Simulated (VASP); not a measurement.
# MnRh (Fm-3m) in VASP: single point with r2SCAN

Aim: the single point of MnRh with r2SCAN.

All numbers are computed with VASP 6.6.1; they aren't measurements. Logs are shortened: lines on timing, memory, paths and dates and some standing lists are left out, and cuts for length are marked.

**1. The cell of the first run**

The structure is cubic, space group Fm-3m (No. 225). Conventional cell: a = 4.792 Å, b = 4.792 Å, c = 4.792 Å, α = 90.00°, β = 90.00°, γ = 90.00°. Within 3.2 Å of Mn (site symmetry m-3m) lie 6 Rh at 2.40 Å. Rh (site symmetry m-3m) has 6 Mn at 2.40 Å within 3.2 Å.

**2. Single point, r2SCAN**

File POSCAR:

```
MnRh
1.0
    0.0000000000      2.3958670000      2.3958670000
    2.3958670000      0.0000000000      2.3958670000
    2.3958670000      2.3958670000      0.0000000000
Mn Rh
1 1
Direct
    0.0000000000      0.0000000000      0.0000000000
    0.5000000000      0.5000000000      0.5000000000
```

File INCAR.step1:

```
SYSTEM = MnRh
ALGO = Normal
EDIFF = 1E-5
ENCUT = 550
GGA = PE
GGA_COMPAT = .False.
ISMEAR = -1
LASPH = .True.
LCHARG = .False.
LREAL = .False.
LWAVE = .True.
NBANDS = 21
NELM = 120
PREC = Accurate
SIGMA = 0.0585
```

File INCAR.step2:

```
SYSTEM = MnRh
ALGO = Normal
EDIFF = 1E-6
ENCUT = 550
GGA_COMPAT = .False.
ISIF = 2
ISMEAR = -1
ISTART = 1
LASPH = .True.
LCHARG = .False.
LMIXTAU = .True.
LREAL = .False.
LWAVE = .False.
METAGGA = R2SCAN
NBANDS = 21
NELM = 120
PREC = Accurate
SIGMA = 0.0585
```

File KPOINTS:

```
k-points
0
Gamma
  12 12 12
  0 0 0
```

Potentials or basis: VASP PAW PBE potentials, release 64 (Mn_pv, Rh_pv).

On the command line:

```sh
$ cat potpaw_PBE.64/Mn_pv/POTCAR potpaw_PBE.64/Rh_pv/POTCAR > POTCAR
$ cp INCAR.step1 INCAR
$ mpirun -np 1 vasp_std > vasp.out
$ cp INCAR.step2 INCAR
$ mpirun -np 1 vasp_std > vasp.out
```

OUTCAR:

```text
SYSTEM = MnRh
   EDIFF = 1E-6
   ENCUT = 550
   ISIF = 2
   ISMEAR = -1
   ISTART = 1
   LASPH = .True.
   LREAL = .False.
   METAGGA = R2SCAN
   NELM = 120
   PREC = Accurate

 ion  position               nearest neighbor table
   1  0.000  0.000  0.000-   2 2.40   2 2.40   2 2.40   2 2.40   2 2.40   2 2.40
   2  0.500  0.500  0.500-   1 2.40   1 2.40   1 2.40   1 2.40   1 2.40   1 2.40

  LATTYP: Found a face centered cubic cell.
 ALAT       =     4.7917340000

  Lattice vectors:

 A1 = (   0.0000000000,   2.3958670000,   2.3958670000)
 A2 = (   2.3958670000,   0.0000000000,   2.3958670000)
 A3 = (   2.3958670000,   2.3958670000,   0.0000000000)

Analysis of symmetry for initial positions (statically):
=====================================================================
 Subroutine PRICEL returns:
 Original cell was already a primitive cell.

 Routine SETGRP: Setting up the symmetry group for a
 face centered cubic supercell.

 Subroutine GETGRP returns: Found 48 space group operations
 (whereof 48 operations were pure point group operations)
 out of a pool of 48 trial point group operations.

The static configuration has the point symmetry O_h .

Analysis of symmetry for dynamics (positions and initial velocities):
=====================================================================
 Subroutine PRICEL returns:
 Original cell was already a primitive cell.

 Routine SETGRP: Setting up the symmetry group for a
 face centered cubic supercell.

 Subroutine GETGRP returns: Found 48 space group operations
 (whereof 48 operations were pure point group operations)
 out of a pool of 48 trial point group operations.

The dynamic configuration has the point symmetry O_h .

 Subroutine INISYM returns: Found 48 space group operations
 (whereof 48 operations are pure point group operations),
 and found     1 'primitive' translations

----------------------------------------------------------------------------------------

                                     Primitive cell

  volume of cell :      27.5054

  direct lattice vectors                    reciprocal lattice vectors
     0.000000000  2.395867000  2.395867000    -0.208692720  0.208692720  0.208692720
     2.395867000  0.000000000  2.395867000     0.208692720 -0.208692720  0.208692720
     2.395867000  2.395867000  0.000000000     0.208692720  0.208692720 -0.208692720
[... 73 lines left out ...]
   NGXF,Y,Z  is equivalent  to a cutoff of  27.48, 27.48, 27.48 a.u.
 SYSTEM =  MnRh
   PREC   = accura    normal or accurate (medium, high low for compatibility)
   ISTART =      1    job   : 0-new  1-cont  2-samecut
   ICHARG =      0    charge: 1-file 2-atom 10-const
   ISPIN  =      1    spin polarized calculation?
   LNONCOLLINEAR =      F non collinear calculations
   LSORBIT =      F    spin-orbit coupling
   LASPH  =      T    aspherical Exc in radial PAW
   ENCUT  =  550.0 eV  40.42 Ry    6.36 a.u.   6.48  6.48  6.48*2*pi/ulx,y,z
   NELM   =    120;   NELMIN=  2; NELMDL=  0     # of ELM steps
   EDIFF  = 0.1E-05   stopping-criterion for ELM
   LREAL  =      F    real-space projection
   EDIFFG = 0.1E-04   stopping-criterion for IOM
   NSW    =      0    number of steps for IOM
   IBRION =     -1    ionic relax: 0-MD 1-quasi-New 2-CG
   NFREE  =      0    steps in history (QN), initial steepest desc. (CG)
   ISIF   =      2    stress and relaxation
   ISYM   =      2    0-nonsym 1-usesym 2-fastsym
   POTIM  = 0.5000    time-step for ionic-motion
   TEBEG  =    0.0;   TEEND  =   0.0 temperature during run
   PSTRESS=    0.0 pullay stress
   NELECT =      28.0000    total number of electrons
   NUPDOWN=      -1.0000    fix difference up-down
   EMIN   =  10.00;   EMAX   =-10.00  energy-range for DOS
   EFERMI =   0.00;   METHOD = LEGACY
   ISMEAR =    -1;   SIGMA  =   0.06  broadening in eV -4-tet -1-fermi 0-gaus
   EFERMI_NEDOS =   21; number of points for ismear=-14 and -15
   IALGO  =     38    algorithm
   IMIX   =      4    mixing-type and parameters
     AMIX     =   0.40;   BMIX     =  1.00
     AMIX_MAG =   1.60;   BMIX_MAG =  1.00
  volume/ion in A,a.u.               =      13.75        92.81
  Fermi-wavevector in a.u.,A,eV,Ry     =   1.646853  3.112101 36.900693  2.712124
  Thomas-Fermi vector in A             =   2.736411
   LORBIT       =      0    0 simple, 1 ext, 2 COOP (PROOUT), +10 PAW based schemes
   METAGGA = R2SCAN    functional components
   LHFCALC =     F    Hartree Fock is set to
   AEXX    =    0.0000 exact exchange contribution
   IVDW    =     0    specifies the selected vdW correction
   LEPSILON=     F    determine dielectric tensor
   LRPA    =     F    only Hartree local field effects (RPA)
 non-spin polarized calculation
  energy-cutoff  :      550.00
  volume of cell :       27.51
 maximum number of plane-waves:       821
 NGX is ok and might be reduce to    28
   NGX = 13   NGY = 13   NGZ = 13

 number of electron      28.0000008 magnetization

 Free energy of the ion-electron system (eV)
  ---------------------------------------------------
  ext. energy  EPLUGINS =         0.00000000
  ---------------------------------------------------
  free energy    TOTEN  =       -36.57174914 eV

  energy without entropy =      -36.51659759  energy(sigma->0) =      -36.54417336

 E-fermi :   9.9354     XC(G=0): -14.2428

 val. band max:        9.9338106175   @ k =  -0.3333   0.5000   0.1667
 cond. band min:       9.9412853388   @ k =  -0.3333   0.1667   0.0000
 fundamental gap:      0.0074747213
 Fermi energy:         9.9353797640

 k-point     1 :       0.0000    0.0000    0.0000
  band No.  band energies     occupation
      1     -40.0281      2.00000
      2     -40.0281      2.00000
      3     -40.0281      2.00000
      4     -38.2957      2.00000
      5     -38.2957      2.00000
      6     -38.2957      2.00000
[... 565 lines left out ...]
     20      21.7603      0.00000
     21      24.2634      0.00000

 [... further k-points ...]
[... 5 lines left out ...]
  --------------------------------------------------------------------------------------
  -------------------------------------------------------------------------------------
  Total        0.2196087      0.2196087      0.2196087      0.0000000      0.0000000      0.0000000
  in kB       12.7921058     12.7921058     12.7921058      0.0000000      0.0000000      0.0000000
  external PRESSURE =      12.7921058 kB  Pullay stress =       0.0000000 kB

 VOLUME and BASIS-vectors are now :
 -----------------------------------------------------------------------------
  energy-cutoff  :      550.00
  volume of cell :       27.51
      direct lattice vectors                 reciprocal lattice vectors
     0.000000000  2.395867000  2.395867000    -0.208692720  0.208692720  0.208692720
     2.395867000  0.000000000  2.395867000     0.208692720 -0.208692720  0.208692720
     2.395867000  2.395867000  0.000000000     0.208692720  0.208692720 -0.208692720

 POSITION                                       TOTAL-FORCE (eV/Angst)
 -----------------------------------------------------------------------------------
      0.00000      0.00000      0.00000        -0.000000     -0.000000     -0.000000
      2.39587      2.39587      2.39587         0.000000      0.000000      0.000000
 -----------------------------------------------------------------------------------
    total drift:                                0.000000      0.000000      0.000000

  FREE ENERGIE OF THE ION-ELECTRON SYSTEM (eV)
  ---------------------------------------------------
  free  energy   TOTEN  =       -36.5717491381 eV

  energy  without entropy=      -36.5165975865  energy(sigma->0) =      -36.54417336
```

OUTCAR.step1:

```text
SYSTEM = MnRh
   EDIFF = 1E-5
   ENCUT = 550
   GGA = PE
   ISMEAR = -1
   LASPH = .True.
   LREAL = .False.
[... 796 lines left out ...]
      0.00000      0.00000      0.00000        -0.000000     -0.000000     -0.000000
      2.39587      2.39587      2.39587         0.000000      0.000000      0.000000
 -----------------------------------------------------------------------------------
    total drift:                                0.000000      0.000000      0.000000

  FREE ENERGIE OF THE ION-ELECTRON SYSTEM (eV)
  ---------------------------------------------------
  free  energy   TOTEN  =       -14.4423987829 eV

  energy  without entropy=      -14.3871635198  energy(sigma->0) =      -14.41478115
```

It took 2.3 min on 1 thread of Intel Xeon Platinum 8488C (Sapphire Rapids), shared host; peak memory 0.2 GiB.

What came out:

```
Free energy            : -36.5717 eV
Pressure               : 1.3 GPa
Band gap on the k mesh : zero (band 14 reaches 11.11 eV, above the bottom of band 15 at 9.50 eV)
```

Levels at points of the mesh, in eV from the Fermi level:
```tsv
k point	band 12	band 13	band 14	band 15	band 16	band 17
(0.00, 0.00, 0.00)	-4.65	1.17	1.17	1.17	2.56	2.56
(0.50, 0.00, 0.00)	-1.94	-1.47	-1.47	-0.43	-0.43	1.11
(0.50, 0.50, 0.00)	-1.60	-0.79	-0.08	-0.08	1.35	2.45
```

Caveat: the PAW data sets were made with another functional, which shifts forces and pressure a little. Spin polarisation is off, so any magnetic state and its effect on volume and gap are missing.
